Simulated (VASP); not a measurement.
# A slab model of 1T-SnS2 monolayer

How does 1T-SnS2 monolayer behave as a surface?

Program: VASP 6.6.1. Level of theory: r2SCAN; plane waves and PAW (S, Sn). Results are calculated unless marked as measured.

Report form: the programs' logs are mostly left out.

**1. The starting structure**

The cell holds 3 atoms: 2 S and 1 Sn. Cell: a = 3.700 Å, b = 3.700 Å, c = 19.815 Å, α = 90.0°, β = 90.0°, γ = 120.0°. Vacuum lies along c.

Structure file:

```xyz
3
Lattice="3.7000 0.0000 0.0000 -1.8500 3.2043 0.0000 0.0000 0.0000 19.8152" Properties=species:S:1:pos:R:3
S     1.8500    1.0681    9.0000
S     0.0000    2.1362   10.8152
Sn    0.0000    0.0000    9.9076
```

**2. Relaxing the slab**

The sheet's cell relaxes in its plane with the atoms, while the vacuum is kept.

Input file INCAR:

```
SYSTEM = SnS2
PREC = Normal
ENCUT = 400
EDIFF = 1E-05
NELM = 120
ISMEAR = -1
SIGMA = 0.05
LREAL = .FALSE.
ALGO = Normal
METAGGA = R2SCAN
LASPH = .TRUE.
NBANDS = 14
LORBIT = 11
LWAVE = .FALSE.
LCHARG = .FALSE.
KPAR = 2
IBRION = 2
NSW = 40
ISIF = 3
EDIFFG = -0.02
POTIM = 0.4
IDIPOL = 3
LDIPOL = .TRUE.
DIPOL = 0.5 0.5 0.5
LATTICE_CONSTRAINTS = .TRUE. .TRUE. .FALSE.
```

Input file POSCAR:

```
SnS2
1.0
    3.7000000000      0.0000000000      0.0000000000
   -1.8500000000      3.2042939940      0.0000000000
    0.0000000000      0.0000000000     19.8151668427
S Sn
2 1
Direct
    0.6666666667      0.3333333333      0.4541975383
    0.3333333333      0.6666666667      0.5458024617
    0.0000000000      0.0000000000      0.5000000000
```

Input file KPOINTS:

```
Automatic mesh
0
Gamma
12 12 1
0 0 0
```

PAW data sets: S and Sn (PBE family, release 64).

Started as:

```console
> mpirun -np 2 vasp_std
```

Run time: 3.5 min. Hardware: 2 MPI ranks of Intel Xeon 6975P-C (Granite Rapids), shared host; peak memory 0.41 GiB.

The gap is read on the k-mesh alone, so it is an upper bound where the band edges lie off the mesh. The PAW data sets were made with PBE, which is usual practice but a small mismatch for other functionals. The data set Sn keeps the semicore shell frozen, which is cheaper and a little less accurate. The run keeps the 12 symmetry operations of its start, so it cannot find a distortion of lower symmetry.

Relaxation path:

```tsv
step	energy less that of the first step (eV)	largest force (eV/Å)	pressure (GPa)	volume (Å³)
1	0.0000	6.5119	11.31	234.93
2	-1.0691	0.5380	-2.89	363.55
3	-2.3743	1.4021	-0.25	293.25
4	-2.3761	1.4817	-0.11	291.64
5	-2.3759	1.5433	0.00	290.42
6	-2.5971	1.5270	0.02	282.40
7	-3.2119	1.1766	0.00	259.02
8	-3.3935	1.1413	-0.18	215.30
9	-3.5758	0.2089	-0.15	236.37
10	-3.5899	0.0334	-0.17	232.22
11	-3.5901	0.0940	-0.17	231.12
12	-3.5887	0.0723	0.27	228.03
13	-3.5909	0.0387	-0.01	229.95
14	-3.5909	0.0387	-0.01	229.98
15	-3.5911	0.0121	0.01	230.26
```

```tsv
cell as run	before	after	change
a (Å)	3.700	3.663	-1.0 %
b (Å)	3.700	3.663	-1.0 %
```

The atoms that moved most (Å, along periodic axes as changes of fractional coordinates times the final cell, across vacuum about the mean position):

```tsv
atom	dx	dy	dz	length
S1	0.000	0.000	-0.557	0.557
S2	0.000	0.000	0.557	0.557
```

Final coordinates:

```xyz
3
Lattice="3.6630 0.0000 0.0000 -1.8315 3.1723 0.0000 0.0000 0.0000 19.8152" Properties=species:S:1:pos:R:3
S     1.8315    1.0574    8.4435
S     0.0000    2.1149   11.3717
Sn    0.0000    0.0000    9.9076
```

This step gave:

```
electronic cycles              : 129
electrons                      : 16
free energy (TOTEN)            : -42.25 eV
Fermi energy                   : -3.068 eV
metallic                       : no
dipole moment                  : 0, 0, 0 e·Å
gap on the k-mesh              : 1.966 eV
least direct gap on the k-mesh : 2.216 eV
```

The run ended after 15 ionic steps, 3.591 eV below its first step, once forces and stress met EDIFFG = -0.02.

**3. Vacuum level and density of states**

A static run writes the electrostatic potential without exchange and correlation (LVHAR), which is flat in the vacuum and gives the level to count from. The dipole correction cancels the field that unlike faces would set up across the vacuum.

Input file INCAR:

```
SYSTEM = SnS2
PREC = Normal
ENCUT = 340
EDIFF = 1E-06
NELM = 120
ISMEAR = -1
SIGMA = 0.05
LREAL = .FALSE.
ALGO = Normal
METAGGA = R2SCAN
LASPH = .TRUE.
NBANDS = 21
LORBIT = 11
LWAVE = .FALSE.
LCHARG = .TRUE.
IDIPOL = 3
LDIPOL = .TRUE.
DIPOL = 0.5 0.5 0.5
LVHAR = .TRUE.
LVACPOTAV = .TRUE.
LELF = .TRUE.
NEDOS = 1500
```

Input file POSCAR:

```
SnS2
1.0
    3.6630453319      0.0000000000      0.0000000000
   -1.8315226659      3.1722903126      0.0000000000
    0.0000000000      0.0000000000     19.8151668427
S Sn
2 1
Direct
    0.6666666667      0.3333333333      0.4261108454
    0.3333333333      0.6666666667      0.5738891546
    0.0000000000      0.0000000000      0.5000000000
```

KPOINTS is that of step 2.

Input file KPOINTS_OPT:

```
Line mode
14
Line-mode
Reciprocal
  0.00000000   0.00000000   0.00000000 GAMMA
  0.50000000   0.00000000   0.00000000 M

  0.50000000   0.00000000   0.00000000 M
  0.33333333   0.33333333   0.00000000 K

  0.33333333   0.33333333   0.00000000 K
  0.00000000   0.00000000   0.00000000 GAMMA
```

Started as:

```console
> mpirun -np 2 vasp_std
```

Elapsed: 64 s, on 2 MPI ranks; peak memory 0.34 GiB; 2.1 min of CPU time.

Numbers from this step:

```yaml
electronic_cycles: 23
free_energy_toten: -42.24 eV
fermi_energy: -3.061 eV
least_gap_on_mesh_and_path: 1.963 eV
least_direct_gap_on_mesh_and_path: 2.217 eV
vacuum_levels: 3.032, 3.032 eV
ionisation_potentials_of_the_upper_and_lower_face: 7.114, 7.114 eV
electron_affinities_of_the_upper_and_lower_face: 5.151, 5.151 eV
```

The electronic bands at the labelled points (eV, zero at the valence-band top; v1 is the highest filled band, c1 the lowest empty one):

```tsv
point	v4	v3	v2	v1	c1	c2	c3	c4
Γ	-0.51	-0.51	-0.11	-0.11	2.98	4.40	5.94	5.94
0.46 of the way	-1.59	-1.54	-0.61	-0.04	3.14	5.53	6.80	6.92
M	-2.33	-2.03	-0.48	-0.25	1.96	5.37	6.92	7.06
0.54 of the way	-3.21	-2.41	-0.74	-0.44	2.82	6.59	6.82	7.40
K	-3.64	-3.21	-0.62	-0.62	3.14	6.86	6.86	8.26
0.46 of the way	-2.82	-1.43	-0.89	-0.29	3.30	6.22	6.84	7.07
Γ	-0.51	-0.51	-0.11	-0.11	2.98	4.40	5.94	5.94
```

Of the projections kept (S, Sn), the largest for each band there; the rest of the weight can lie on other orbitals:

```tsv
point	v4	v3	v2	v1	c1	c2	c3	c4
Γ	S 0.76	S 0.76	S 0.84	S 0.84	S 0.52	Sn 0.74	Sn 0.87	Sn 0.87
M	S 0.59	S 0.71	S 0.87	S 0.86	Sn 0.57	Sn 0.64	Sn 0.82	Sn 0.68
K	S 0.60	S 0.55	S 0.89	S 0.89	S 0.55	Sn 0.57	Sn 0.57	Sn 0.66
Γ	S 0.76	S 0.76	S 0.84	S 0.84	S 0.52	Sn 0.74	Sn 0.87	Sn 0.87
```

The density of states has structure finer than the step of the table below, so its rows give means over 0.5 eV, whole bins alone (the curve runs from -12.0 to 9.92 eV). Peaks (eV: height): total -11.56: 5.60, -0.34: 6.34, 6.87: 6.63, 9.84: 4.59; S s -11.56: 3.64; S p -2.10: 1.40, -0.34: 3.42, 3.11: 0.916, 6.87: 0.901; Sn s -6.67: 0.916, -6.35: 0.425, -5.71: 0.394, 3.11: 0.723; Sn p -2.10: 0.662, 5.83: 0.970, 6.47: 0.927, 6.87: 1.77.

Means over bins of 0.080 eV. Table of density of states by energy, zero at the valence-band top; means over each step; values in states/eV/cell:

```tsv
energy (eV)	total	S s	S p	Sn s	Sn p	Sn d
-11.5	3.02	1.97	0.0141	0.0459	0.112	0.0721
-11.0	0.0193	0.0127	8.0e-5	2.2e-4	6.7e-4	4.7e-4
-10.5	0	0	0	0	0	0
-10.0	0	0	0	0	0	0
-9.5	0	0	0	0	0	0
-9.0	0	0	0	0	0	0
-8.5	0	0	0	0	0	0
-8.0	0	0	0	0	0	0
-7.5	0.00219	2.6e-5	3.2e-4	0.00130	0	0
-7.0	0.896	0.0380	0.137	0.493	0.00146	0.00560
-6.5	1.08	0.0839	0.167	0.547	0.00798	0.00784
-6.0	0.614	0.0752	0.0944	0.284	0.00733	0.00319
-5.5	0.615	0.103	0.0961	0.257	0.00484	0.00257
-5.0	0.779	0.153	0.133	0.266	9.4e-4	0.00599
-4.5	0.484	0.0165	0.144	0.00606	0.126	0.00157
-4.0	1.71	0.0387	0.535	0.00105	0.438	0.0191
-3.5	1.20	0.0326	0.391	0.00146	0.277	0.0248
-3.0	1.55	0.0315	0.536	0.00530	0.362	0.0274
-2.5	2.13	0.0272	0.802	0.00672	0.490	0.0317
-2.0	2.47	0.0452	0.992	0.00695	0.473	0.0386
-1.5	1.10	0.00949	0.474	0.00391	0.189	0.0290
-1.0	2.39	0.0121	1.16	0.00774	0.160	0.107
-0.5	5.26	0.0158	2.77	0.00471	0.118	0.301
0.0	1.77	0.00164	0.984	5.0e-4	0.0113	0.131
0.5	0.00345	0	0.00197	0	1.5e-5	2.5e-4
1.0	0	0	0	0	0	0
1.5	0.00197	1.4e-5	4.9e-4	5.9e-4	0	6.7e-5
2.0	0.377	0.00463	0.0979	0.111	0.00342	0.0134
2.5	0.833	0.00880	0.242	0.237	0.0190	0.0228
3.0	1.86	0.0233	0.637	0.522	0.0383	0.0325
3.5	0.936	0.0308	0.327	0.266	0.0262	0.0169
4.0	0.00346	3.1e-4	5.4e-4	4.2e-4	7.9e-4	1.6e-5
4.5	0.0767	0.00893	0.00250	0	0.0288	1.7e-4
5.0	0.231	0.0235	0.0138	5.5e-4	0.0844	6.6e-4
5.5	1.32	0.108	0.127	0.00980	0.418	0.00560
6.0	1.70	0.0961	0.184	0.00850	0.609	0.00799
6.5	2.55	0.0898	0.355	0.00414	0.814	0.0310
7.0	4.90	0.0716	0.651	0.00445	1.31	0.193
7.5	3.54	0.0285	0.355	0.00467	0.641	0.211
8.0	2.56	0.0119	0.201	0.00714	0.312	0.218
8.5	2.84	0.00750	0.112	0.00540	0.0751	0.224
9.0	2.40	0.00915	0.0898	0.00250	0.0417	0.113
9.5	3.33	0.0187	0.137	0.00413	0.0506	0.258
```

Zero at the Fermi level. Planar average of the electrostatic potential against height:

height (Å), planar average of the electrostatic potential (eV) and a bar from the least value:
```
      0.0       6.09 ##############################
      0.5       6.09 ##############################
      1.0       6.09 ##############################
      1.5       6.09 ##############################
      2.0       6.09 ##############################
      2.5       6.09 ##############################
      3.0       6.09 ##############################
      3.5       6.09 ##############################
      4.0       6.09 ##############################
      4.5       6.09 ##############################
      5.0       6.09 ##############################
      5.5       6.09 ##############################
      6.0       6.08 ##############################
      6.5       6.01 ##############################
      7.0       5.67 #############################
      7.5       4.05 ##########################
      8.0      -3.70 ############
      8.5      -9.82 
      9.0      -6.97 #####
      9.5      -7.94 ####
     10.0      -9.20 #
     10.5      -6.81 ######
     11.0      -8.28 ###
     11.5      -8.93 ##
     12.0       0.22 ###################
     12.5       4.93 ############################
     13.0       5.86 ##############################
     13.5       6.05 ##############################
     14.0       6.08 ##############################
     14.5       6.09 ##############################
     15.0       6.09 ##############################
     15.5       6.09 ##############################
     16.0       6.09 ##############################
     16.5       6.09 ##############################
     17.0       6.09 ##############################
     17.5       6.09 ##############################
     18.0       6.09 ##############################
     18.5       6.09 ##############################
     19.0       6.09 ##############################
     19.5       6.09 ##############################
```

Density of states in the PAW spheres, an atom over height of the layer and energy from the Fermi level.

Ten even steps from '0' (0.00 states/eV) to '9' (1.34 states/eV), each cell a mean:
```
000
000
000
000
727
939
525
111
222
444
333
232
121
121
232
010
010
020
020
020
030
161
```
Columns: height of the layer (Å) from 8.4 to 11.4; rows upwards: energy from the Fermi level (eV) from -7.9 to 0.5.

Electrostatic potential energy in the ca plane at fractional y = 0.000, with atoms of Sn within 0.2 Å of it. With pseudopotentials it is smooth inside the atoms' cores, unlike the true potential.

Ten even steps from '0' (-31 eV) to '9' (3 eV), each cell a mean:
```
99999999999999999999851000037999999999999999
99999999999999999999873000158999999999999999
99999999999999999999886433578999999999999999
99999999999999999998888877888899999999999999
99999999999999999998778888887889999999999999
99999999999999999998788888887889999999999999
99999999999999999999887656788899999999999999
99999999999999999999885201378999999999999999
99999999999999999999862000048999999999999999
99999999999999999999850000037999999999999999
```
Columns run along c (16.0 Å, from fractional 0.06 to 0.87 of the cell; values clipped at the 3rd and 97th percentile), rows up along a (3.7 Å). Atoms in or near the plane, at fractional coordinates: Sn at (0.50, 0.00).

ELF in the ca plane at fractional y = 0.000, with atoms of Sn within 0.2 Å of it. It is the smooth field of the valence electrons, not physical close to the nuclei.

Ten even steps from '0' (0.00) to '9' (0.76), each cell a mean:
```
00000000000000000000268999852000000000000000
00000000000000000012468999864210000000000000
00000000000000001356778767877653100000000000
00000000000011024789987434799986310000000000
00000000000000035899996313799998520000000000
00000000000000025799997324799997420100000000
00000000000000012578887656788764200000000000
00000000000000000134578888865421000000000000
00000000000000000001368999852100000000000000
00000000000000000000268999852000000000000000
```
Columns run along c (16.0 Å, from fractional 0.06 to 0.87 of the cell), rows up along a (3.7 Å). Atoms in or near the plane, at fractional coordinates: Sn at (0.50, 0.00).

Valence density in the ca plane at fractional y = 0.000, with atoms of Sn within 0.2 Å of it. It is the smooth field of the valence electrons, not physical close to the nuclei.

Values in e/Å³, 6 rows by 16 columns, each cell a mean:
```
0.00 0.00 0.00 0.00 0.00 0.00 0.02 0.11 0.13 0.13 0.11 0.02 0.00 0.00 0.00 0.00
0.00 0.00 0.00 0.00 0.00 0.00 0.05 0.20 0.23 0.23 0.19 0.05 0.00 0.00 0.00 0.00
0.00 0.00 0.00 0.00 0.00 0.01 0.09 0.32 0.20 0.21 0.32 0.09 0.01 0.00 0.00 0.00
0.00 0.00 0.00 0.00 0.00 0.01 0.08 0.29 0.21 0.21 0.29 0.08 0.00 0.00 0.00 0.00
0.00 0.00 0.00 0.00 0.00 0.00 0.04 0.16 0.22 0.22 0.16 0.03 0.00 0.00 0.00 0.00
0.00 0.00 0.00 0.00 0.00 0.00 0.02 0.10 0.09 0.09 0.10 0.01 0.00 0.00 0.00 0.00
```
Columns run along c (16.0 Å, from fractional 0.06 to 0.87 of the cell), rows up along a (3.7 Å). Atoms in or near the plane, at fractional coordinates: Sn at (0.50, 0.00).

The map of layer states is cut here 0.5 eV above the Fermi level, so it leaves out the states above that.

The vacuum level lies 7.11 eV above the highest filled level at the upper face; both faces agree, as the slab has next to no dipole.

The program found no field-free point at its default tolerance, but its printed level agrees with the flat part of the planar average.

**4. The slab in a field, field -0.1**

A field across the slab, with the atoms held, gives the electronic response: the dipole changes linearly with the field, and the energy has a linear term from the slab's own dipole and a quadratic one from its polarisability.

Input file INCAR:

```
SYSTEM = SnS2
PREC = Normal
ENCUT = 340
EDIFF = 1E-06
NELM = 120
ISMEAR = -1
SIGMA = 0.05
LREAL = .FALSE.
ALGO = Normal
METAGGA = R2SCAN
LASPH = .TRUE.
NBANDS = 14
LORBIT = 11
LWAVE = .FALSE.
LCHARG = .FALSE.
KPAR = 2
IDIPOL = 3
LDIPOL = .TRUE.
DIPOL = 0.5 0.5 0.5
EFIELD = -0.1
LVHAR = .TRUE.
```

POSCAR is that of step 3.

KPOINTS is that of step 3.

Started as:

```console
> mpirun -np 2 vasp_std
```

Elapsed: 27 s, on 2 MPI ranks; peak memory 0.35 GiB.

Numbers from this step:

- electronic cycles: 20
- free energy (TOTEN): -42.25 eV
- Fermi energy: -3.074 eV
- dipole moment: 0, 0, -0.02996 e·Å
- least direct gap on the k-mesh: 2.217 eV

Zero at the Fermi level. Planar average of the electrostatic potential against height:

height (Å), planar average of the electrostatic potential (eV) and a bar from the least value:
```
      0.0       6.11 #############################
      0.5       5.40 ############################
      1.0       5.45 ############################
      1.5       5.50 ############################
      2.0       5.55 ############################
      2.5       5.60 ############################
      3.0       5.65 ############################
      3.5       5.70 ############################
      4.0       5.75 ############################
      4.5       5.80 ############################
      5.0       5.85 ############################
      5.5       5.90 ############################
      6.0       5.93 ############################
      6.5       5.91 ############################
      7.0       5.62 ############################
      7.5       4.03 #########################
      8.0      -3.71 ###########
      8.5      -9.82 
      9.0      -6.97 #####
      9.5      -7.94 ###
     10.0      -9.19 #
     10.5      -6.79 #####
     11.0      -8.26 ###
     11.5      -8.91 ##
     12.0       0.26 ##################
     12.5       4.98 ###########################
     13.0       5.96 #############################
     13.5       6.19 #############################
     14.0       6.27 #############################
     14.5       6.33 #############################
     15.0       6.38 #############################
     15.5       6.43 #############################
     16.0       6.48 #############################
     16.5       6.53 ##############################
     17.0       6.58 ##############################
     17.5       6.63 ##############################
     18.0       6.68 ##############################
     18.5       6.73 ##############################
     19.0       6.78 ##############################
     19.5       6.75 ##############################
```

VASP counts the dipole in electrons times Å, so a positive number points the physical dipole along −c. A positive EFIELD is likewise a physical field along −c.

Energy at zero smearing: -42.24566 eV.

**5. The slab in a field, field 0.1**

Edit INCAR of step 4 so:

```diff
@@ -19,3 +19,3 @@
 DIPOL = 0.5 0.5 0.5
-EFIELD = -0.1
+EFIELD = 0.1
 LVHAR = .TRUE.
```

POSCAR is that of step 4.

KPOINTS is that of step 4.

Started as:

```console
> mpirun -np 2 vasp_std
```

The job ended after 29 s (2 MPI ranks; peak memory 0.35 GiB; 57 s of CPU time).

This step gave:

* electronic cycles: 22
* dipole moment: 0, 0, 0.03005 e·Å

Zero at the Fermi level. The planar average of the electrostatic potential by height:

```tsv
height (Å)	planar average of the electrostatic potential (eV)
0.0	6.11
0.5	6.81
1.0	6.76
1.5	6.71
2.0	6.66
2.5	6.61
3.0	6.56
3.5	6.51
4.0	6.46
4.5	6.41
5.0	6.36
5.5	6.31
6.0	6.25
6.5	6.13
7.0	5.75
7.5	4.10
8.0	-3.67
8.5	-9.80
9.0	-6.95
9.5	-7.92
10.0	-9.19
10.5	-6.80
11.0	-8.28
11.5	-8.93
12.0	0.213
12.5	4.89
13.0	5.80
13.5	5.93
14.0	5.92
14.5	5.88
15.0	5.83
15.5	5.78
16.0	5.73
16.5	5.68
17.0	5.63
17.5	5.58
18.0	5.53
18.5	5.48
19.0	5.43
19.5	5.46
```

Energy at zero smearing: -42.24565 eV.

**6. Derived quantities**

This step: slab, r2SCAN; plane waves and PAW (VASP 6.6.1).

Derived from the runs above.

This step gave:

| Item | Value |
| --- | --- |
| polarisability per area of the slab or monolayer | 0.3718 Å |
| ionisation potential at the upper face | 7.114 eV |

VASP counts both for electrons: a positive EFIELD is a field along -c, and a positive dipole, in electrons times A, points along -c. Field, by row:

```tsv
EFIELD (eV/Å)	dipole along z (e Å)	energy change (eV)
-0.1	-0.02996	-0.001502
0	0	0
0.1	0.03005	-0.0015
```

The polarisability is the slope of the dipole against the field, as a volume for each unit of area.

**7. Slab, bad settings**

This step: r2SCAN; plane waves and PAW (S, Sn) (VASP 6.6.1).

As a lesson, the run is repeated with a fault in its input.

Edit INCAR of step 5 so:

```diff
@@ -4,3 +4,3 @@
 EDIFF = 1E-06
-NELM = 120
+NELM = 51
 ISMEAR = -1
@@ -19,3 +19,6 @@
 DIPOL = 0.5 0.5 0.5
-EFIELD = 0.1
 LVHAR = .TRUE.
+LVACPOTAV = .TRUE.
+IMIX = 1
+AMIX = 3
+BMIX = 1E-04
```

POSCAR is that of step 5.

KPOINTS is that of step 5.

Started as:

```console
> mpirun -np 2 vasp_std
```

Run time: 16 s. Hardware: 2 MPI ranks.

The run ended with an error.

VASP's message: “ERROR FEXCP: supplied Exchange-correletion table is too small, maximal index : 4001”. No number of this run is used.

The fault in the input: mixing far too strong (IMIX = 1, AMIX = 3.0 and BMIX = 0.0001). Lower AMIX to 0.4 or under and return to the default mixer.

**8. Summary of results**

- ionisation potential of the clean slab: 7.11 eV
- polarisability per area of the slab or monolayer: 0.372 Å

What this shows: The ionisation potential is 7.11 eV at both faces. The atom that ends on top (S) moved outwards by 0.56 Å, counted from the mean of all atoms. Semilocal band edges put the ionisation potential too low and the gap too small. The slab has a gap, so the level below the vacuum is counted from the highest filled level.

[Lines on the potential files, build, host, timing and source positions are cut from VASP's logs without a mark.]

[Logs are printed without paths, hosts, clocks, repeated set-up lines and the standing remarks that a program may print on its own settings, such as how far it seeks lower states.]

[Hosts, paths, dates, database ids (printed as entryN), source tags and the programs' standing remarks are cut or masked in the printed files.]

[Runs that stopped without an error message from VASP are left out.]

[In band tables of VASP the shares of atoms and orbitals are scaled to a sum of 1 inside the atoms' spheres.]
